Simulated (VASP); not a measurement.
# ZrTiO4 in VASP: notebook, part 2 of 2

VASP 6.6.1. Earlier steps stand in the parts before.

## 3. Single point, PBEsol

INCAR

```
ALGO = Normal ; EDIFF = 1E-6
ENCUT = 600 ; GGA = PS
GGA_COMPAT = False ; ISIF = 2
ISMEAR = -1 ; LASPH = True
LCHARG = False ; LREAL = False
LWAVE = False ; NBANDS = 33
NELM = 120 ; PREC = Accurate
SIGMA = 0.05
```

KPOINTS

```
k-points
0
Gamma
  4 4 4
```

POSCAR

```
ZrTiO4
1.0
   -3.0664972300      3.0666182724      4.3370184748
    3.0669571811     -3.0664702283      4.3372258553
    3.0687357598      3.0687129203     -4.3369269849
Zr Ti O
1 1 4
Direct
   -0.0053887368     -0.0003214217     -0.0106736185
    0.7446131754      0.2497177518      0.4893445258
   -0.1353024648      0.6102649936      0.7296485388
    0.8649401469      0.1295682725      0.2490965280
    0.8647658959      1.1295420825      0.7297459965
    0.3840457112      0.1294280852      0.2488520176
```

Potentials or basis: VASP PAW PBE potentials, release 64 (Zr_sv, Ti_sv, O).

Started as:

```bash
> cat potpaw_PBE.64/Zr_sv/POTCAR potpaw_PBE.64/Ti_sv/POTCAR potpaw_PBE.64/O/POTCAR > POTCAR
> mpirun -np 1 vasp_std > vasp.out
```

OUTCAR:

```text
EDIFF = 1E-6
   ENCUT = 600
   GGA = PS
   ISIF = 2
   ISMEAR = -1
   LASPH = True
   LREAL = False
   NELM = 120
   PREC = Accurate

 ion  position               nearest neighbor table
   1  0.995  1.000  0.989-   5 1.95   4 1.95   6 1.95   3 1.95
   2  0.745  0.250  0.489-   5 1.81   4 1.81   6 1.81   3 1.81
   3  0.865  0.610  0.730-   2 1.81   1 1.95
   4  0.865  0.130  0.249-   2 1.81   1 1.95
   5  0.865  0.130  0.730-   2 1.81   1 1.95
   6  0.384  0.129  0.249-   2 1.81   1 1.95

[... 1074 lines left out ...]
  -------------------------------------------------------------------------------------
  Total        0.2063301      0.2079511      0.2132534     -0.0072494     -0.0006018     -0.0014593
  in kB        2.0247430      2.0406503      2.0926821     -0.0711391     -0.0059051     -0.0143199
  external PRESSURE =       2.0526918 kB  Pullay stress =       0.0000000 kB

 VOLUME and BASIS-vectors are now :
 -----------------------------------------------------------------------------
  energy-cutoff  :      600.00
  volume of cell :      163.27
      direct lattice vectors                 reciprocal lattice vectors
    -3.066497230  3.066618272  4.337018475    -0.000065190  0.162988691  0.115281039
     3.066957181 -3.066470228  4.337225855     0.162975184 -0.000061182  0.115275177
     3.068735760  3.068712920 -4.336926985     0.162921223  0.162930943 -0.000011420

 POSITION                                       TOTAL-FORCE (eV/Angst)
 -----------------------------------------------------------------------------------
      3.05198      3.02057      4.35884        -0.000047     -0.000080      0.000014
     -0.01581      3.01935      2.19023         0.000016      0.000079      0.000073
      1.45916      3.01942      3.23263         0.010570      0.000089      0.007407
     -1.49054      3.01953      3.23291        -0.010671     -0.000023      0.007544
     -0.01510      4.49405      1.14750         0.000073      0.010631     -0.007458
     -0.01706      1.54449      1.14772         0.000059     -0.010695     -0.007580
 -----------------------------------------------------------------------------------
    total drift:                               -0.000199     -0.000060     -0.000022

  FREE ENERGIE OF THE ION-ELECTRON SYSTEM (eV)
  ---------------------------------------------------
  free  energy   TOTEN  =       -56.7564811337 eV

  energy  without entropy=      -56.7564811337  energy(sigma->0) =      -56.75648113
```

OSZICAR:

```text
N       E                     dE             d eps       ncg     rms          rms(c)
DAV:   1     0.592052241865E+03    0.59205E+03   -0.25030E+04  2376   0.152E+03
DAV:   2    -0.242405744467E+01   -0.59448E+03   -0.56857E+03  3214   0.410E+02
DAV:   3    -0.661225195324E+02   -0.63698E+02   -0.63283E+02  3431   0.142E+02
DAV:   4    -0.706257120275E+02   -0.45032E+01   -0.44965E+01  3832   0.316E+01
DAV:   5    -0.707794000880E+02   -0.15369E+00   -0.15367E+00  3174   0.527E+00    0.413E+01
DAV:   6    -0.570779479072E+02    0.13701E+02   -0.77219E+01  3291   0.726E+01    0.162E+01
DAV:   7    -0.571104778833E+02   -0.32530E-01   -0.16931E+01  3450   0.349E+01    0.129E+01
DAV:   8    -0.567156719205E+02    0.39481E+00   -0.10222E+00  3222   0.121E+01    0.585E+00
DAV:   9    -0.567624219751E+02   -0.46750E-01   -0.25202E-01  3597   0.475E+00    0.177E+00
DAV:  10    -0.567486524234E+02    0.13770E-01   -0.13922E-01  3470   0.458E+00    0.606E-01
DAV:  11    -0.567573059687E+02   -0.86535E-02   -0.37618E-02  3088   0.191E+00    0.399E-01
DAV:  12    -0.567555698304E+02    0.17361E-02   -0.86779E-03  3547   0.811E-01    0.637E-02
DAV:  13    -0.567564760265E+02   -0.90620E-03   -0.87342E-04  2474   0.237E-01    0.117E-01
DAV:  14    -0.567564920224E+02   -0.15996E-04   -0.11275E-04  2606   0.932E-02    0.347E-02
DAV:  15    -0.567564817075E+02    0.10315E-04   -0.27716E-05  3498   0.578E-02    0.107E-02
DAV:  16    -0.567564811337E+02    0.57376E-06   -0.83722E-06  2494   0.194E-02
   1 F= -.56756481E+02 E0= -.56756481E+02  d E =-.864745E-11
```

stdout:

```text
POSCAR found type information on POSCAR ZrTiO
 POSCAR found :  3 types and       6 ions
 scaLAPACK will be used
 -----------------------------------------------------------------------------
|                                                                             |
|                                                                             |
|     You enforced a specific xc type in the INCAR file but a different       |
|     I HOPE YOU KNOW WHAT YOU ARE DOING!                                     |
|                                                                             |
 -----------------------------------------------------------------------------

 LDA part: xc-table for (Slater+PW92), standard interpolation
 POSCAR, INCAR and KPOINTS ok, starting setup
 FFT: planning ... GRIDC
 FFT: planning ... GRID_SOFT
 FFT: planning ... GRID
 WAVECAR not read
 entering main loop
```

It took 8.6 min on 1 thread of Oxide Virtual Turin-like, shared host; peak memory 0.45 GiB.

Results:

| Property | Result |
| --- | --- |
| Free energy | -56.7565 eV |
| Pressure | 0.2 GPa |
| Largest force | 0.013 eV/Å |
| Band gap on the k mesh | 3.94 eV |

Forces in eV/Å, atoms in the order of the input:
```
Zr   0.000  0.000  0.000
Ti   0.000  0.000  0.000
O    0.011  0.000  0.007
O   -0.011  0.000  0.008
O    0.000  0.011 -0.007
O    0.000 -0.011 -0.008
```

Caveat: the PAW data sets were made with another functional, which shifts forces and pressure a little.

## 4. Single point, r2SCAN+rVV10

This run uses another cell than the first one, of 27.32 Å³/atom.

POSCAR

```
ZrTiO4
1.0
   -3.0710396546      3.0710396546      4.3448212458
    3.0710396546     -3.0710396546      4.3448212458
    3.0710396546      3.0710396546     -4.3448212458
Zr Ti O
1 1 4
Direct
    0.0000000000      0.0000000000      0.0000000000
    0.7500000000      0.2500000000      0.5000000000
   -0.1303099346      0.6102989360      0.7397977154
    0.8705012206      0.1298923500      0.2602022846
    0.8701076500      1.1303099346      0.7406088707
    0.3897010640      0.1294987794      0.2593911293
```

INCAR.step1

```
PREC     = Accurate       # precision mode
ENCUT    = 660            # plane-wave cutoff, eV
ISMEAR   = -1             # smearing method
SIGMA    = 0.03           # smearing width, eV
LREAL    = F              # projectors in reciprocal space
LASPH    = T              # aspherical terms in the spheres
NELM     = 120            # most SCF steps
NBANDS   = 33             # bands
GGA      = PE             # functional
ALGO     = Normal         # electronic algorithm
EDIFF    = 1E-5           # SCF threshold, eV
LWAVE    = T              # write WAVECAR
LCHARG   = F              # write CHGCAR
GGA_COMPAT= F
```

INCAR.step2

```
PREC     = Accurate       # precision mode
ENCUT    = 660            # plane-wave cutoff, eV
EDIFF    = 1E-6           # SCF threshold, eV
ISMEAR   = -1             # smearing method
SIGMA    = 0.03           # smearing width, eV
LREAL    = F              # projectors in reciprocal space
LASPH    = T              # aspherical terms in the spheres
NELM     = 120            # most SCF steps
ALGO     = Normal         # electronic algorithm
ISIF     = 2              # what is computed and relaxed
LWAVE    = F              # write WAVECAR
LCHARG   = F              # write CHGCAR
METAGGA  = R2SCAN         # meta-GGA
LMIXTAU  = T            
LUSE_VDW = T            
IVDW_NL  = 2            
BPARAM   = 11.95        
CPARAM   = 0.0093       
NBANDS   = 33             # bands
ISTART   = 1            
GGA_COMPAT= F
```

KPOINTS

```
Automatic mesh
0
Gamma
  6 6 6
```

Started as:

```bash
> cat potpaw_PBE.64/Zr_sv/POTCAR potpaw_PBE.64/Ti_sv/POTCAR potpaw_PBE.64/O/POTCAR > POTCAR
> cp INCAR.step1 INCAR
> mpirun -np 1 vasp_std > vasp.out
> cp INCAR.step2 INCAR
> mpirun -np 1 vasp_std > vasp.out
```

Wall time 49 min (1 thread of Oxide Virtual Turin-like, shared host); peak memory 1.1 GiB.

It converged, with:

| Property | Result |
| --- | --- |
| Free energy | -77.6846 eV |
| Pressure | 0.2 GPa |
| Largest force | 0.057 eV/Å |
| Band gap on the k mesh | 4.49 eV |

Forces on the atoms (eV/Å):
```
Zr   0.000  0.000  0.000
Ti   0.000  0.000  0.000
O    0.047  0.000  0.033
O   -0.047  0.000  0.033
O    0.000  0.047 -0.033
O    0.000 -0.047 -0.033
```

Levels at points of the mesh, in eV from the valence-band top:
```
           k point  band 20  band 21  band 22  band 23  band 24  band 25  band 26  band 27  band 28  band 29
(0.00, 0.00, 0.00)    -0.86    -0.86     0.00     0.00     0.00     4.49     4.49     5.34     5.53     5.53
(0.50, 0.00, 0.00)    -1.28    -1.28    -0.42    -0.42     0.00     4.93     4.93     6.28     6.28     6.57
(0.50, 0.50, 0.00)    -1.21    -1.19    -1.19    -0.22    -0.22     5.16     5.74     5.75     6.65     6.65
(0.50, 0.50, 0.50)    -1.21    -1.19    -1.19    -0.22    -0.22     5.16     5.74     5.75     6.65     6.65
```

Caveat: the PAW data sets were made with another functional, which shifts forces and pressure a little. A k mesh can miss the band edges.

## 5. The runs side by side

| level | cell | k mesh | cutoff (eV) | smearing | gap on the mesh (eV) | pressure (GPa) | largest force (eV/Å) |
| --- | --- | --- | --- | --- | --- | --- | --- |
| PBEsol | a = 6.136 Å, angles 120.0, 120.0, 89.9°, 6 atoms, atomic positions A | 6 × 6 × 6 | 600 | fermi-dirac 0.03 eV | 3.94 | 0.2 | 0.01 |
| PBEsol | a = 6.133, b = 6.134, c = 6.135 Å, angles 120.0, 120.0, 90.0°, 6 atoms, atomic positions B | 4 × 4 × 4 | 600 | fermi-dirac 0.05 eV | 3.94 | 0.2 | 0.01 |
| r2SCAN+rVV10 | a = 6.143 Å, angles 120.0, 120.0, 90.0°, 6 atoms, atomic positions C | 6 × 6 × 6 | 660 | fermi-dirac 0.03 eV | 4.49 | 0.2 | 0.06 |

Alike in all rows: task single point; potentials or basis VASP PAW PBE potentials, release 64 (Zr_sv, Ti_sv, O); no spin polarisation.

Caveats: the PAW data sets were made with another functional, which shifts forces and pressure a little.

Total energies depend on the potentials used, so only differences within one code and one set of settings carry meaning.
